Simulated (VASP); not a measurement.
## VRe4: core-level shifts

Which atoms of VRe4 bind their core electrons more tightly, and does the hole change the order?

Calculated with VASP 6.6.1; PBEsol, spin-polarised from a ferromagnetic start; plane waves and PAW (Re, V_sv), in the first sound run; inputs show where later runs differ.

## (1) The starting structure

The cell holds 20 atoms: 16 Re and 4 V. Its edges and angles: a = 5.980 Å, b = 5.980 Å, c = 19.980 Å, α = 90.0°, β = 90.0°, γ = 90.0°. It derives from V. Overlayer: added Re, how two layers, both faces. Regions: layer 1, 4 atoms (4 Re); layer 2, 4 atoms (4 Re); layer 3, 4 atoms (4 V); other layers, 8 atoms (8 Re). Vacuum lies along c.

## (2) Relaxation

The free atoms are relaxed first inside the given cell, which is kept (ISIF = 0), since core levels depend on the positions.

Input file INCAR:

```
SYSTEM = VRe4
PREC = Normal
ENCUT = 330
EDIFF = 1E-05
NELM = 100
ISMEAR = 0
SIGMA = 0.1
LREAL = Auto
ALGO = Fast
GGA = PS
NBANDS = 126
ISPIN = 2
MAGMOM = 1 1 1 1 1 1 1 1 1 1 1 1 1 1 1 1 2 2 2 2
LASPH = .TRUE.
LMAXMIX = 4
LORBIT = 11
LWAVE = .FALSE.
LCHARG = .FALSE.
NCORE = 8
IBRION = 2
NSW = 50
ISIF = 0
EDIFFG = -0.05
```

Input file POSCAR:

```
VRe4
1.0
    5.9800000000      0.0000000000      0.0000000000
    0.0000000000      5.9800000000      0.0000000000
    0.0000000000      0.0000000000     19.9800000000
Re V
16 4
Selective dynamics
Direct
    0.0000000000      0.0000000000      0.6496496500  T T T
    0.5000000000      0.0000000000      0.6496496500  T T T
    0.0000000000      0.5000000000      0.6496496500  T T T
    0.5000000000      0.5000000000      0.6496496500  T T T
    0.2500000000      0.2500000000      0.5748248250  T T T
    0.7500000000      0.2500000000      0.5748248250  T T T
    0.2500000000      0.7500000000      0.5748248250  T T T
    0.7500000000      0.7500000000      0.5748248250  T T T
    0.2500000000      0.2500000000      0.4251751750  T T T
    0.7500000000      0.2500000000      0.4251751750  T T T
    0.2500000000      0.7500000000      0.4251751750  T T T
    0.7500000000      0.7500000000      0.4251751750  T T T
    0.0000000000      0.0000000000      0.3503503500  T T T
    0.5000000000      0.0000000000      0.3503503500  T T T
    0.0000000000      0.5000000000      0.3503503500  T T T
    0.5000000000      0.5000000000      0.3503503500  T T T
    0.0000000000      0.0000000000      0.5000000000  F F F
    0.5000000000      0.0000000000      0.5000000000  F F F
    0.0000000000      0.5000000000      0.5000000000  F F F
    0.5000000000      0.5000000000      0.5000000000  F F F
```

Input file KPOINTS:

```
Automatic mesh
0
Gamma
3 3 1
0 0 0
```

The projector-augmented-wave data sets are Re and V_sv (PBE family, release 64).

Launch:

```bash
$ mpirun -np 8 vasp_std
```

What it wrote:

```text
[banner, memory and clock lines left out]
running    8 mpi-ranks, on    1 nodes
 distrk:  each k-point on    8 cores,    1 groups
 distr:  one band on    8 cores,    1 groups

 POSCAR found type information on POSCAR ReV
 POSCAR found :  2 types and      20 ions
|                                                                             |
|           W    W    AA    RRRRR   N    N  II  N    N   GGGG   !!!           |
|           W    W   A  A   R    R  NN   N  II  NN   N  G    G  !!!           |
|           W    W  A    A  R    R  N N  N  II  N N  N  G       !!!           |
|           W WW W  AAAAAA  RRRRR   N  N N  II  N  N N  G  GGG   !            |
|           WW  WW  A    A  R   R   N   NN  II  N   NN  G    G                |
|           W    W  A    A  R    R  N    N  II  N    N   GGGG   !!!           |
|                                                                             |
|     For optimal performance we recommend to set                             |
|       NCORE = 2 up to number-of-cores-per-socket                            |
|     NCORE specifies how many cores store one orbital (NPAR=cpu/NCORE).      |
|     This setting can greatly improve the performance of VASP for DFT.       |
|     The default, NCORE=1 might be grossly inefficient on modern             |
|     multi-core architectures or massively parallel machines. Do your        |
|     Unfortunately you need to use the default for GW and RPA                |
|     calculations (for HF NCORE is supported but not extensively tested      |
|     yet).                                                                   |
|                                                                             |

|                                                                             |
|               ----> ADVICE to this user running VASP <----                  |
|                                                                             |
|     You enforced a specific xc type in the INCAR file but a different       |
|     [... a line on the potential file left out ...]
|     I HOPE YOU KNOW WHAT YOU ARE DOING!                                     |
|                                                                             |

 LDA part: xc-table for (Slater+PW92), standard interpolation
 POSCAR, INCAR and KPOINTS ok, starting setup
 FFT: planning ... GRIDC
 FFT: planning ... GRID_SOFT
 FFT: planning ... GRID
 WAVECAR not read
 entering main loop
       N       E                     dE             d eps       ncg     rms          rms(c)
DAV:   1     0.187172115540E+04    0.18717E+04   -0.54649E+04  2436   0.105E+03
DAV:   2     0.200924952322E+02   -0.18516E+04   -0.16381E+04  2664   0.116E+03
DAV:   3    -0.220860207040E+03   -0.24095E+03   -0.21541E+03  2968   0.419E+02
DAV:   4    -0.250345867013E+03   -0.29486E+02   -0.26676E+02  2760   0.176E+02
DAV:   5    -0.253871719829E+03   -0.35259E+01   -0.33134E+01  2880   0.429E+01    0.127E+02
RMM:   6    -0.237247730900E+03    0.16624E+02   -0.56215E+01  1920   0.434E+01    0.621E+01
RMM:   7    -0.250248468711E+03   -0.13001E+02   -0.31666E+01  1782   0.536E+01    0.508E+01
RMM:   8    -0.255937309179E+03   -0.56888E+01   -0.57299E+01  1967   0.442E+01    0.352E+01
RMM:   9    -0.229672414903E+03    0.26265E+02   -0.12441E+01  1903   0.223E+01    0.137E+01
RMM:  10    -0.229133925831E+03    0.53849E+00   -0.55798E+00  2027   0.579E+00    0.989E+00
RMM:  11    -0.229359949209E+03   -0.22602E+00   -0.14190E+00  2143   0.276E+00    0.102E+01
RMM:  12    -0.225470529321E+03    0.38894E+01   -0.44622E+00  2041   0.614E+00    0.514E+00
RMM:  13    -0.224913549000E+03    0.55698E+00   -0.14404E+00  2060   0.294E+00    0.442E+00
RMM:  14    -0.226860635405E+03   -0.19471E+01   -0.62391E-01  2067   0.207E+00    0.403E+00
RMM:  15    -0.229136625823E+03   -0.22760E+01   -0.93908E-01  1987   0.309E+00    0.301E+00
RMM:  16    -0.231049639505E+03   -0.19130E+01   -0.11121E+00  2061   0.259E+00    0.220E+00
RMM:  17    -0.233585712954E+03   -0.25361E+01   -0.25935E+00  2126   0.287E+00    0.201E+00
RMM:  18    -0.234712700811E+03   -0.11270E+01   -0.11994E+00  2112   0.161E+00    0.127E+00
RMM:  19    -0.234840332667E+03   -0.12763E+00   -0.25986E-01  2122   0.667E-01    0.127E+00
RMM:  20    -0.235027457619E+03   -0.18712E+00   -0.50183E-02  2076   0.511E-01    0.146E+00
RMM:  21    -0.234567787040E+03    0.45967E+00   -0.69665E-01  2171   0.160E+00    0.160E+00
RMM:  22    -0.235415886345E+03   -0.84810E+00   -0.11184E+00  2190   0.185E+00    0.152E+00
RMM:  23    -0.235700697850E+03   -0.28481E+00   -0.36548E-01  2129   0.889E-01    0.144E+00
RMM:  24    -0.235989245363E+03   -0.28855E+00   -0.52121E-01  2214   0.132E+00    0.983E-01
RMM:  25    -0.236211817602E+03   -0.22257E+00   -0.23207E-01  2136   0.705E-01    0.735E-01
RMM:  26    -0.236360574875E+03   -0.14876E+00   -0.83126E-02  2020   0.432E-01    0.717E-01
RMM:  27    -0.236492632273E+03   -0.13206E+00   -0.77636E-02  2068   0.456E-01    0.415E-01
RMM:  28    -0.236572913766E+03   -0.80281E-01   -0.55770E-02  2087   0.374E-01    0.219E-01
RMM:  29    -0.236661181914E+03   -0.88268E-01   -0.31105E-02  2001   0.421E-01    0.456E-01
RMM:  30    -0.236720716110E+03   -0.59534E-01   -0.37802E-02  2075   0.561E-01    0.148E-01
RMM:  31    -0.236746232553E+03   -0.25516E-01   -0.28081E-02  2055   0.314E-01    0.229E-01
RMM:  32    -0.236753788702E+03   -0.75561E-02   -0.47295E-03  1895   0.132E-01    0.160E-01
RMM:  33    -0.236765219453E+03   -0.11431E-01   -0.42064E-03  1860   0.187E-01    0.611E-02
RMM:  34    -0.236772620642E+03   -0.74012E-02   -0.17794E-03  1533   0.716E-02    0.614E-02
RMM:  35    -0.236775215917E+03   -0.25953E-02   -0.85362E-04  1456   0.700E-02    0.639E-02
RMM:  36    -0.236776344272E+03   -0.11284E-02   -0.86084E-04  1623   0.104E-01    0.848E-02
RMM:  37    -0.236776429328E+03   -0.85055E-04   -0.17809E-04  1272   0.819E-02    0.629E-02
RMM:  38    -0.236776467581E+03   -0.38253E-04   -0.11153E-04  1332   0.708E-02    0.602E-02
RMM:  39    -0.236776475373E+03   -0.77921E-05   -0.97922E-05  1219   0.952E-02
   1 F= -.23677648E+03 E0= -.23671816E+03  d E =-.236776E+03  mag=     0.0003
 curvature:   0.00 expect dE= 0.000E+00 dE for cont linesearch  0.000E+00
 trial: gam= 0.00000 g(F)=  0.418E+00 g(S)=  0.000E+00 ort = 0.000E+00 (trialstep = 0.100E+01)
 search vector abs. value=  0.418E+00
 bond charge predicted
       N       E                     dE             d eps       ncg     rms          rms(c)
DAV:   1    -0.236790621256E+03   -0.14154E-01   -0.69114E+01  2272   0.251E+01    0.297E+00
RMM:   2    -0.237177605270E+03   -0.38698E+00   -0.14683E+00  1738   0.125E+01    0.679E+00
RMM:   3    -0.237034756992E+03    0.14285E+00   -0.15875E+00  2014   0.343E+00    0.395E+00
RMM:   4    -0.237070087987E+03   -0.35331E-01   -0.21003E-01  2048   0.991E-01    0.409E+00
RMM:   5    -0.237058175196E+03    0.11913E-01   -0.37756E-02  2048   0.629E-01    0.379E+00
RMM:   6    -0.237075388170E+03   -0.17213E-01   -0.29562E-01  1961   0.276E+00    0.205E+00
RMM:   7    -0.237067908671E+03    0.74795E-02   -0.27855E-02  1890   0.972E-01    0.176E+00
RMM:   8    -0.237045478018E+03    0.22431E-01   -0.21473E-02  1944   0.774E-01    0.136E+00
RMM:   9    -0.237032074080E+03    0.13404E-01   -0.32200E-02  1937   0.811E-01    0.560E-01
RMM:  10    -0.237031993403E+03    0.80677E-04   -0.53043E-03  1891   0.182E-01    0.446E-01
RMM:  11    -0.237031912574E+03    0.80829E-04   -0.90547E-04  1923   0.804E-02    0.365E-01
RMM:  12    -0.237031368615E+03    0.54396E-03   -0.17521E-03  1937   0.201E-01    0.847E-02
RMM:  13    -0.237031325578E+03    0.43037E-04   -0.66304E-04  1862   0.948E-02    0.334E-02
RMM:  14    -0.237031324133E+03    0.14458E-05   -0.98493E-05  1411   0.316E-02
   2 F= -.23703132E+03 E0= -.23699322E+03  d E =-.254849E+00  mag=    -0.0053
 trial-energy change:   -0.254849  1 .order   -0.217149   -0.417916   -0.016382
 step:   1.0259(harm=  1.0408)  dis= 0.04208  next Energy=  -237.031537 (dE=-0.255E+00)
 bond charge predicted
       N       E                     dE             d eps       ncg     rms          rms(c)
DAV:   1    -0.237031473836E+03   -0.14826E-03   -0.46838E-02  2320   0.683E-01    0.120E-01
RMM:   2    -0.237031576368E+03   -0.10253E-03   -0.10265E-03  1602   0.311E-01    0.106E-01
RMM:   3    -0.237031767183E+03   -0.19082E-03   -0.10711E-03  1862   0.121E-01    0.123E-01
RMM:   4    -0.237031668994E+03    0.98190E-04   -0.21893E-04  1568   0.779E-02    0.761E-02
RMM:   5    -0.237031663262E+03    0.57320E-05   -0.32355E-05  1161   0.498E-02
   3 F= -.23703166E+03 E0= -.23699357E+03  d E =-.255188E+00  mag=    -0.0034
 curvature:  -0.45 expect dE=-0.304E-03 dE for cont linesearch -0.355E-08
 trial: gam= 0.00148 g(F)=  0.675E-03 g(S)=  0.000E+00 ort = 0.573E-04 (trialstep = 0.101E+01)
 search vector abs. value=  0.676E-03
 reached required accuracy - stopping structural energy minimisation
```

Run time: 2.1 min. Hardware: 8 MPI ranks of AMD EPYC 7R43, shared host; peak memory 0.96 GiB.

The logs omit lines about the potential files and the build; timing stands in the text.

(Continued in part 2 of 5.)

[Lines on the potential files, build, host, timing and source positions are cut from VASP's logs without a mark.]

[Logs are printed without paths, hosts, clocks, repeated set-up lines and the standing remarks that a program may print on its own settings, such as how far it seeks lower states.]

[Hosts, paths, dates, database ids (printed as entryN), source tags and the programs' standing remarks are cut or masked in the printed files.]
